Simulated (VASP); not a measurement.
```
CELL_PARAMETERS angstrom
      3.02976     0.00000     0.00000
      0.00000     3.02976     0.00000
      0.00000     0.00000     3.02976
ATOMIC_POSITIONS crystal
  Cr 0.00000 0.00000 0.00000
  Cr 0.50000 0.50000 0.50000
```

The numbers are results of PBE GGA, VASP's PBE PAW potentials (set 64) (plane waves; VASP), not measurements. Settings: 300 eV cut-off, 9×9×9 Γ-centred mesh, Fermi-Dirac smearing of 0.10 eV, potentials Cr_pv.

At this cut-off the stress carries a Pulay error, which pulls relaxed volumes low. The run has a spin-polarised start. The moments fell to zero, so the result is for non-magnetic Cr. Other spin orders were not tried in this run. Antiferromagnetic order, which chromium has in its ground state, would change the stress in so stretched a cell.

Task: Give the stress tensor in GPa (positive for a compressed cell).

Result: 
```
-32.90    0.00    0.00
  0.00  -32.90    0.00
  0.00    0.00  -32.90
```
The pressure is its mean diagonal, -32.90 GPa.

The structure is a computed database's bcc Cr entry with its cell scaled, and it is stretched well past equilibrium, hence the large tension; how it stands against other phases isn't given here. The cell was not relaxed at this level.
